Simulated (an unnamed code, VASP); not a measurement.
## Cross-check of SiGe between VASP and the unnamed code

Wanted: the spread between two codes on one cell, functional and k mesh. The cell is generated by rule, not measured, and may not be a known phase. The cell is taken from a series of runs on this material, whose earlier steps may have relaxed or scaled it; both programs get it as it stands.

Program: the unnamed code. Level of theory: plane waves, with VASP 6.6.1 beside it; single point at PBEsol. Results are calculated unless marked as measured.

The structure was built from a prototype and need not be the compound's stable phase.

### 1. Set-up

Symmetry: R-3m, No. 166, trigonal system. Conventional cell: a = 4.527 Å, b = 4.527 Å, c = 22.177 Å, α = 90.00°, β = 90.00°, γ = 120.00°. Si has 4 Ge at 2.66 to 2.76 Å and 3 Si at 2.78 Å nearest. Nearest to Si lie 5 Ge at 2.32 to 2.78 Å. Nearest to Ge lie 5 Si at 2.61 to 2.78 Å and 3 Ge at 2.97 Å. Ge has 6 Si at 2.95 Å and 6 Ge at 2.97 Å nearest. Nearest to Ge lie 8 Si at 2.32 to 2.66 Å. Farther neighbours are not listed.

Coordinates:

```cif
data_structure
_symmetry_space_group_name_H-M 'R-3m:H'
_symmetry_Int_Tables_number 166
_cell_length_a 4.5269
_cell_length_b 4.5269
_cell_length_c 22.1771
_cell_angle_alpha 90.000
_cell_angle_beta 90.000
_cell_angle_gamma 120.000
_cell_volume 393.58
loop_
_atom_site_label
_atom_site_type_symbol
_atom_site_symmetry_multiplicity
_atom_site_Wyckoff_symbol
_atom_site_fract_x
_atom_site_fract_y
_atom_site_fract_z
_atom_site_occupancy
Si1 Si 6 c 0.00000 0.00000 0.64529 1
Si2 Si 6 c 0.33333 0.66667 0.77138 1
Ge1 Ge 6 c 0.00000 0.00000 0.76983 1
Ge2 Ge 3 b 0.66667 0.33333 0.83333 1
Ge3 Ge 3 a 0.33333 0.66667 0.66667 1
```

### 2. The unnamed code: single point, PBEsol

The unnamed code runs on its default PAW (the set named soft_2) files.

With cell and atoms fixed, the geometry can't cause a difference; cores, projectors, grids and the points listed under the comparison can.

input.yaml

```yaml
crystal:
  lattice:
    - [-3.2009885226, 0.0, 3.2009885226]
    - [-3.2009885226, 3.2009885226, 0.0]
    - [-6.4019770452, -3.2009885226, -3.2009885226]
  atoms:
    - { symbol: Si, position: [0.7702912022, 0.7702912022, 0.6891263935] }
    - { symbol: Si, position: [0.4797087978, 0.4797087978, 0.5608736065] }
    - { symbol: Si, position: [0.2297087978, 0.2297087978, 0.3108736065] }
    - { symbol: Si, position: [0.0202912022, 0.0202912022, -0.0608736065] }
    - { symbol: Ge, position: [0.8948284395, 0.8948284395, 0.3155146814] }
    - { symbol: Ge, position: [0.625, 0.625, 0.125] }
    - { symbol: Ge, position: [0.3551715605, 0.3551715605, 0.9344853186] }
    - { symbol: Ge, position: [0.125, 0.125, 0.625] }
kpoints:
  mp_grid: { grid: [9, 9, 8] }
hamiltonian:
  xc: pbesol
scf:
  occupations: { method: methfessel_paxton, width: 0.15 }
output:
  forces: true
  stress: true
  eigenvalues: true
```

Run with:

```console
$ dft run input.yaml --threads 4 --pin off --max-ram 7168MiB --backend cpu --events-out ev --progress --plain --runs-dir out
```

Numbers of over 12 decimals in the logs are rounded to 6 here.

Output:

```text
Warning: crystal.symmetry: narrowed to the stabiliser of the k-point mesh — unitary ops 12 → 4; excluded 8 operations that carry a point of the 9×9×8 mesh (shift [0, 0, 0]) off the mesh (the run samples exactly the mesh kpoints.mp_grid names, as under crystal.symmetry.detect: false, and its converged state has the mesh's symmetry, not the crystal's; ε∞, the Born charges and the force constants of a linear response (`dielectric:` by the response, `phonons.method: dfpt`) are averaged over those of the crystal's operations that the state keeps within a tolerance, where `mesh_tensors`, `unaveraged_element` or `gamma_mean_max_change_ev_ang2` stands beside them; [rest of the remark cut]
Engine: dft, aarch64-unknown-linux-gnu
Pseudopotentials: kind: paw
Pseudopotential: Si, paw, valence charge 4, recommended cutoff 420 eV (normal), Si.paw
Pseudopotential: Ge, paw, valence charge 14, recommended cutoff 420 eV (normal), Ge.paw
Functional definition: PBEsol
  exchange = pbesol_x
  correlation = pbesol_c
Crystal: 8 atoms, lattice volume = 131.194 Å³
Basis set: ecut = 420 eV, 2503 PW (Γ), exchange–correlation on 64×64×108 points (8 copies of the dense FFT grid, shifted against one another)
Bands: 44, of which v1, the nominal top of the filled ones, is band 36 counted from 1 (35 counted from 0)
Symmetry: 4 space group operations
k-points: 185 of 648
Non-local potential: Si, projectors of the file, l = 0: 2, l = 1: 2, l = 2: 2
Non-local potential: Ge, projectors of the file, l = 0: 2, l = 1: 2, l = 2: 3, l = 3: 1
PAW form: soft (Blöchl's): semilocal exchange-correlation on the pseudo side does not see the compensation charge
PAW frozen core: Si, regenerated for the run's functional, and the local potential with it (the file was generated under x = pbe(κ = 0.804, μ = 0.219515), c = pbe(β = 0.066725))
PAW frozen core: Ge, regenerated for the run's functional, and the local potential with it (the file was generated under x = pbe(κ = 0.804, μ = 0.219515), c = pbe(β = 0.066725))
PAW one-centre angular grid: Si, 110 points (default); XC on 64 Gauss nodes
PAW one-centre angular grid: Ge, 590 points (default); XC on 64 Gauss nodes
Initial density: superposition of atomic densities (neutral atoms: chi_scale 0, normalization atom), corrected by the library's trained network
Initial wavefunctions: pseudopotential atomic-orbital guess
Functional: x = pbesol(κ = 0.804, μ = 0.123457), c = pbesol(β = 0.046)
SCF iter   1: F=—  HF=-19496.726600 eV  |F-HF|=—  |Δ(HF+E_count)|=         —  Δρ=2.82e-3  dr2=1.42e-2  ethr=1.77e-3  ⟨swp⟩=6.5  Hψ=32075  notcnv=0
preconditioner: auto → Kerker (q_TF=auto, 2.469 Å⁻¹)  [metal: Δε(μ)=0.004 eV  Ē_g=18.429 eV  σ=0.150 eV  W_gap=0.02  n_scr=28 (ndim 8)  ℏωp=27.5 eV  f_vac=0.000  D(μ)=2.45/eV (n_scr^D=16)]
SCF iter   2: F=—  HF=-19496.721136 eV  |F-HF|=—  |Δ(HF+E_count)|=   5.46e-3  S|Δr|=    0.00e0  Δρ=1.83e-3  dr2=5.73e-3  ethr=1.97e-5  ⟨swp⟩=1.2  Hψ=9946  notcnv=0
SCF iter   3: F=—  HF=-19496.720545 eV  |F-HF|=—  |Δ(HF+E_count)|=   5.91e-4  S|Δr|=    0.00e0  Δρ=1.01e-3  dr2=6.22e-4  ethr=7.96e-6  ⟨swp⟩=2.0  Hψ=13551  notcnv=0
SCF iter   4: F=—  HF=-19496.719558 eV  |F-HF|=—  |Δ(HF+E_count)|=   9.87e-4  S|Δr|=    0.00e0  Δρ=3.78e-4  dr2=9.60e-5  ethr=8.64e-7  ⟨swp⟩=2.0  Hψ=13315  notcnv=0
SCF iter   5: F=—  HF=-19496.719470 eV  |F-HF|=—  |Δ(HF+E_count)|=   8.83e-5  S|Δr|=    0.00e0  Δρ=1.04e-4  dr2=1.09e-5  ethr=1.33e-7  ⟨swp⟩=2.0  Hψ=14475  notcnv=0
SCF iter   6: F=—  HF=-19496.719461 eV  |F-HF|=—  |Δ(HF+E_count)|=   9.16e-6  S|Δr|=    0.00e0  Δρ=3.28e-5  dr2=1.34e-6  ethr=1.51e-8  ⟨swp⟩=2.0  Hψ=14463  notcnv=0
SCF iter   7: F=—  HF=-19496.719460 eV  |F-HF|=—  |Δ(HF+E_count)|=   3.75e-7  S|Δr|=    0.00e0  Δρ=1.44e-5  dr2=2.34e-7  ethr=1.86e-9  ⟨swp⟩=2.1  Hψ=13873  notcnv=0
SCF iter   8: F=-19496.719460 eV  HF=-19496.719460 eV  |F-HF|=9.84e-8  |Δ(HF+E_count)|=   7.13e-8  S|Δr|=    0.00e0  Δρ=7.54e-6  dr2=4.80e-8  ethr=1.39e-10  ⟨swp⟩=7.8  Hψ=30369  notcnv=0
SCF 1 converged in 8 iterations: F = -19496.719460 eV  dr2 = 4.80e-8
  greatest PAW one-centre occupation: 0.998 electrons in one spin orbital (limit 2), on the Ge atom at site 5 (counted from 0), in its partial waves of l = 2
SCF converged after 8 iterations
Stability not checked: this state was not tested for a lower state beside it, because cold or Methfessel-Paxton smearing, or corrected tetrahedra, fill the levels in a way that the test cannot read (fill_not_monotonic; see scf.lower_state_search)
Free energy (F): -19496.719460 eV
Harris-Foulkes:  -19496.719460 eV  (|F-HF|=9.84e-8)
Internal energy: -19496.721741 eV  (E = F + TS)
E sigma→0 (E₀):  -19496.720030 eV
Entropy (-TS):   0.002281 eV (0.285 meV/atom)
Fermi energy:    10.897190 eV
--- Per-component energies (eV) ---
  E_band       = -372.789472
  E_kinetic    = 608.435831
  E_local      = -9572.418586  (includes V_loc(G=0)·N_el)
  E_nonlocal   = 1776.351949
  E_hartree    = 4255.784565
  E_xc         = -524.084929
  E_vxc        = -452.836862  (∫ρ·V_xc dr)
  E_paw        = -9900.790644  (= ΣΔE_a)
  E_vpaw       = -1243.914638  (= ΣTr[D̂ρ^β])
  E_aug_tail   = 0.001454  (compensation charges beyond the density's cutoff)
  E_ewald      = -6143.799368
  E_core_change = 3.797988  (= ΣΔE_core)
  E_smearing   = 0.002281  (= −TS)
  E_closure    = -0.000000  (closes the sum)
  Σ components = -19496.719460   (vs F -19496.719460, Δ=0.00e0)
--- Forces (eV/Å), atoms counted from 1 ---
  atom   1  Si     0.17817658     0.16761260     0.16761260
  atom   2  Si    -0.17817658    -0.16761260    -0.16761260
  atom   3  Si     0.89514630     0.90117402     0.90117402
  atom   4  Si    -0.89514630    -0.90117402    -0.90117402
  atom   5  Ge    -0.04865464    -0.04915015    -0.04915015
  atom   6  Ge     0.00000000     0.00000000     0.00000000
  atom   7  Ge     0.04865464     0.04915015     0.04915015
  atom   8  Ge     0.00000000     0.00000000     0.00000000
  max |Σ_I F_I| component: 6.94e-18 eV/Å
--- Stress (GPa, compression-positive) ---
        2.447352       0.790945       0.790945
        0.790945       2.732500       0.809812
        0.790945       0.809812       2.732500
  P = ⅓ Tr σ = 2.6375 GPa (26.375 kbar)
--- Band table (eV; the first three rows and the last of 185) ---
  k-point 0: bands = [... 32 lower, 8.5972, 8.5983, 8.6687, 8.6691, 9.1940, 10.3446, 10.3593, 10.5674, ... 4 higher]
  k-point 1: bands = [... 32 lower, 8.3620, 8.3623, 9.0007, 9.0009, 9.4762, 9.9688, 10.3947, 10.3948, ... 4 higher]
  k-point 2: bands = [... 32 lower, 8.3233, 8.3234, 8.8175, 9.4017, 9.4019, 9.9903, 9.9904, 11.0707, ... 4 higher]
  k-point 184: bands = [... 32 lower, 8.9819, 9.6021, 11.3118, 11.7108, 11.7816, 12.4034, 12.7717, 12.7936, ... 4 higher]
```

Wall time 18 s (4 threads of Arm Neoverse V1, shared host).

Reading the cycles: dr2 is the Hartree energy of the density residual (eV), the measure of convergence; HF is the Harris–Foulkes estimate of the energy, which meets the free energy F at convergence.

The run ends at a pressure of 2.64 GPa, with forces up to 1.6 eV/Å.

### 3. VASP: single point, PBEsol

The same cell, functional, mesh and smearing now go to VASP, with its own data sets and cutoff.

Lines of VASP's logs that name or quote its potential files are left out.

INCAR

```
SYSTEM = SiGe
PREC = Accurate
ENCUT = 500
EDIFF = 1E-06
NELM = 120
ISMEAR = 1
SIGMA = 0.15
LREAL = .FALSE.
ALGO = Normal
GGA = PS
NBANDS = 44
LORBIT = 11
LWAVE = .FALSE.
LCHARG = .FALSE.
ISIF = 2
LASPH = .TRUE.
GGA_COMPAT = .FALSE.
KPAR = 2
```

POSCAR

```
SiGe
1.0
   -3.2009885226      0.0000000000      3.2009885226
   -3.2009885226      3.2009885226      0.0000000000
   -6.4019770452     -3.2009885226     -3.2009885226
Si Ge
4 4
Direct
    0.7702912022      0.7702912022      0.6891263936
    0.4797087978      0.4797087978      0.5608736066
    0.2297087978      0.2297087978      0.3108736066
    0.0202912022      0.0202912022      0.9391263936
    0.8948284395      0.8948284395      0.3155146815
    0.6250000000      0.6250000000      0.1250000001
    0.3551715605      0.3551715605      0.9344853187
    0.1250000000      0.1250000000      0.6250000001
```

KPOINTS

```
Automatic mesh
0
Gamma
9 9 8
0 0 0
```

Potentials, in the order of the species: Si and Ge_d (PBE family, release 64).

Run with:

```console
$ mpirun -np 2 vasp_std
```

Output:

```text
[banner, memory and clock lines left out]
running    2 mpi-ranks, on    1 nodes
 distrk:  each k-point on    1 cores,    2 groups
 distr:  one band on    1 cores,    1 groups

 POSCAR found type information on POSCAR SiGe
 POSCAR found :  2 types and       8 ions
|                                                                             |
|               ----> ADVICE to this user running VASP <----                  |
|                                                                             |
|     You enforced a specific xc type in the INCAR file but a different       |
|     [... a line on the potential file left out ...]
|     I HOPE YOU KNOW WHAT YOU ARE DOING!                                     |
|                                                                             |

 LDA part: xc-table for (Slater+PW92), standard interpolation
|                                                                             |
|           W    W    AA    RRRRR   N    N  II  N    N   GGGG   !!!           |
|           W    W   A  A   R    R  NN   N  II  NN   N  G    G  !!!           |
|           W    W  A    A  R    R  N N  N  II  N N  N  G       !!!           |
|           W WW W  AAAAAA  RRRRR   N  N N  II  N  N N  G  GGG   !            |
|           WW  WW  A    A  R   R   N   NN  II  N   NN  G    G                |
|           W    W  A    A  R    R  N    N  II  N    N   GGGG   !!!           |
|                                                                             |
|     Your reciprocal lattice and k-lattice belong to different lattice       |
|     classes:                                                                |
|                                                                             |
|        The reciprocal lattice is rhombohedral (trigonal),                   |
|        whereas your k-lattice is base-centered monoclinic.                  |
|                                                                             |
|     Results are often still useful ...                                      |
|                                                                             |

 POSCAR, INCAR and KPOINTS ok, starting setup
 FFT: planning ... GRIDC
 FFT: planning ... GRID_SOFT
 FFT: planning ... GRID
 WAVECAR not read
 entering main loop
       N       E                     dE             d eps       ncg     rms          rms(c)
DAV:   1     0.713399149606E+03    0.71340E+03   -0.31951E+04 19472   0.379E+03
DAV:   2     0.949492147644E+02   -0.61845E+03   -0.60180E+03 16280   0.921E+02
DAV:   3    -0.304235243366E+02   -0.12537E+03   -0.12225E+03 17704   0.219E+02
DAV:   4    -0.396028364677E+02   -0.91793E+01   -0.89211E+01 20080   0.644E+01
DAV:   5    -0.398462039839E+02   -0.24337E+00   -0.24249E+00 19188   0.109E+01    0.633E+00
DAV:   6    -0.395491868017E+02    0.29702E+00   -0.61926E-01 22052   0.813E+00    0.348E+00
DAV:   7    -0.394940119512E+02    0.55175E-01   -0.34269E-01 19284   0.435E+00    0.103E+00
DAV:   8    -0.394864871372E+02    0.75248E-02   -0.39929E-02 18940   0.157E+00    0.303E-01
DAV:   9    -0.394848933548E+02    0.15938E-02   -0.71842E-03 21064   0.984E-01    0.162E-01
DAV:  10    -0.394849214099E+02   -0.28055E-04   -0.13731E-03 19284   0.350E-01    0.883E-02
DAV:  11    -0.394849191886E+02    0.22213E-05   -0.12068E-04 23436   0.743E-02    0.214E-02
DAV:  12    -0.394849196875E+02   -0.49890E-06   -0.16757E-05 18496   0.377E-02    0.578E-03
DAV:  13    -0.394849195472E+02    0.14035E-06   -0.32027E-06 13904   0.125E-02
   1 F= -.39484920E+02 E0= -.39485659E+02  d E =0.221787E-02
```

OUTCAR, selected parts (step 3):

```text
ion  position               nearest neighbor table
   1  0.770  0.770  0.689-   8 2.66   8 2.66   8 2.66   5 2.76   2 2.78   2 2.78   2 2.78
   2  0.480  0.480  0.561-   8 2.66   8 2.66   8 2.66   7 2.76   1 2.78   1 2.78   1 2.78
   3  0.230  0.230  0.311-   8 2.32   5 2.61   5 2.61   5 2.61   7 2.78   6 2.95   6 2.95   6 2.95

  LATTYP: Found a trigonal (rhomboedric) cell.
 ALAT       =     7.8407885529
 COS(alpha) =     0.8333333333

 Subroutine GETGRP returns: Found 12 space group operations
 (whereof  6 operations were pure point group operations)

The static configuration has the point symmetry C_3v.
 The point group associated with its full space group is D_3d.

 Found    185 irreducible k-points:

   k-points           NKPTS =    185   k-points in BZ     NKDIM =    185   number of bands    NBANDS=     44

   dimension x,y,z NGX =    36 NGY =   36 NGZ =   60
   dimension x,y,z NGXF=    72 NGYF=   72 NGZF=  120

   ENCUT  =  500.0 eV  36.75 Ry    6.06 a.u.   8.25  8.25 14.30*2*pi/ulx,y,z

   NELECT =      72.0000    total number of electrons

 k-points in reciprocal lattice and weights: Automatic mesh
   0.00000000  0.00000000  0.00000000       0.002
   0.11111111  0.00000000  0.00000000       0.006
   0.22222222  0.00000000  0.00000000       0.006
   0.33333333  0.00000000  0.00000000       0.006
   0.44444444  0.00000000  0.00000000       0.006
   0.11111111  0.11111111 -0.00000000       0.003
   0.22222222  0.11111111  0.00000000       0.006
   0.33333333  0.11111111  0.00000000       0.006
   0.44444444  0.11111111 -0.00000000       0.006
[...]
0.44444444  0.44444444  0.50000000       0.003
  -0.44444444  0.44444444  0.50000000       0.003

 average (electrostatic) potential at core
       1 -81.3602       2 -81.3602       3 -81.3065       4 -81.3065       5 -70.6384
       6 -71.0064       7 -70.6384       8 -70.7626

 E-fermi :   8.1799

 k-point     1 :       0.0000    0.0000    0.0000
  band No.  band energies     occupation
    ...
     37       6.4760      2.00000
     38       7.6268      2.00000
     39       7.6445      2.00001
     40       7.8491      2.00780
     41       7.8491      2.00780
     42      10.5035     -0.00000
     43      10.5037     -0.00000
     44      10.5376     -0.00000

 k-point     2 :       0.1111    0.0000    0.0000
  band No.  band energies     occupation
    ...
     36       7.0019      2.00000
     37       7.0174      2.00000
     38       7.4295      2.00000
     39       7.6575      2.00001
     40       7.7398      2.00027
     41       8.7864     -0.00000
     42       9.6394     -0.00000
     43      10.2263     -0.00000
     44      10.8507     -0.00000

 k-point     3 :       0.2222    0.0000    0.0000
  band No.  band energies     occupation
    ...
     33       6.7681      2.00000
     34       7.1839      2.00000
     35       7.2079      2.00000
     36       7.3932      2.00000
     37       7.6536      2.00001
     38       8.3906     -0.06317
     39       8.4039     -0.05587
     40       8.8372     -0.00000
     41       9.2679     -0.00000
     42       9.7818     -0.00000
    ...

  Total        2.1664774      2.1664774      2.1664774      0.6410384      0.6410384      0.6410384
  in kB       26.4577188     26.4577188     26.4577188      7.8285677      7.8285677      7.8285677
  external PRESSURE =      26.4577188 kB  Pullay stress =       0.0000000 kB

  energy-cutoff  :      500.00
  volume of cell :      131.19
      direct lattice vectors                 reciprocal lattice vectors
    -3.200988523  0.000000000  3.200988523    -0.078100874 -0.078100874  0.234302621
    -3.200988523  3.200988523  0.000000000    -0.078100874  0.234302621 -0.078100874
    -6.401977045 -3.200988523 -3.200988523    -0.078100874 -0.078100874 -0.078100874

 POSITION                                       TOTAL-FORCE (eV/Angst)
 -----------------------------------------------------------------------------------
     -9.34316      0.25981      0.25981         0.170187      0.170187      0.170187
     -6.66178     -0.25981     -0.25981        -0.170187     -0.170187     -0.170187
     -3.46080     -0.25981     -0.25981         0.896055      0.896055      0.896055
     -6.14217     -2.94118     -2.94118        -0.896055     -0.896055     -0.896055
     -7.74859      1.85438      1.85438        -0.049388     -0.049388     -0.049388
     -4.80148      1.60049      1.60049         0.000000     -0.000000      0.000000
     -8.25635     -1.85438     -1.85438         0.049388      0.049388      0.049388
     -4.80148     -1.60049     -1.60049         0.000000     -0.000000      0.000000
 -----------------------------------------------------------------------------------
    total drift:                                0.000000     -0.000000     -0.000000

  FREE ENERGIE OF THE ION-ELECTRON SYSTEM (eV)
  ---------------------------------------------------
  free  energy   TOTEN  =       -39.4849195472 eV

  energy  without entropy=      -39.4871374137  energy(sigma->0) =      -39.48565884

 total charge
# of ion       s       p       d       tot
------------------------------------------
    1        0.865   0.685   0.000   1.550
    2        0.865   0.685   0.000   1.550
    3        0.827   0.762   0.000   1.589
    4        0.827   0.762   0.000   1.589
    5        1.200   1.055  10.045  12.300
    6        1.286   0.840  10.038  12.164
    7        1.200   1.055  10.045  12.300
    8        1.177   1.257  10.111  12.546
--------------------------------------------------
tot          8.247   7.102  40.239  55.588

[... 3 further parts left out ...]
```

The PAW data sets were made with PBE, which is usual practice but a small mismatch for other functionals.

### 4. Differences

Known differences besides the PAW data sets themselves: the cutoff is 420 eV in the unnamed code and 500 eV in VASP; the unnamed code makes its cores anew for this functional, VASP keeps those of its PBE data sets. Total energies have different zeros and are not compared.

Both answers:

```csv
quantity,unnamed code,VASP,difference
pressure (GPa),2.64,2.65,-0.01
```

Forces (eV/Å; atoms numbered as in POSCAR):

```csv
atom,"unnamed code x, y, z","VASP x, y, z"
Si1,"0.178, 0.168, 0.168","0.170, 0.170, 0.170"
Si2,"-0.178, -0.168, -0.168","-0.170, -0.170, -0.170"
Si3,"0.895, 0.901, 0.901","0.896, 0.896, 0.896"
Si4,"-0.895, -0.901, -0.901","-0.896, -0.896, -0.896"
Ge5,"-0.049, -0.049, -0.049","-0.049, -0.049, -0.049"
Ge6,"0.000, 0.000, 0.000","0.000, 0.000, 0.000"
Ge7,"0.049, 0.049, 0.049","0.049, 0.049, 0.049"
Ge8,"0.000, 0.000, 0.000","0.000, 0.000, 0.000"
```

The forces differ by 3.3 meV/Å r.m.s., which is 0.7 % of the r.m.s. force of 0.46 eV/Å (both taken over all components).

### 5. Results

* r.m.s. force difference (single point, PBEsol): 0.72 % of the r.m.s. force

In words: The r.m.s. force difference is 0.72 % of the r.m.s. force (single point, PBEsol), within the 3 % picked in this series as the mark of a large difference. Differences of this kind measure data sets and numerical settings, not the functional's error against experiment.

[Lines on the potential files, build, host, timing and source positions are cut from VASP's logs without a mark.]

[Logs are printed without paths, hosts, clocks, repeated set-up lines and the standing remarks that a program may print on its own settings, such as how far it seeks lower states.]

[Hosts, paths, dates, database ids (printed as entryN), source tags and the programs' standing remarks are cut or masked in the printed files.]
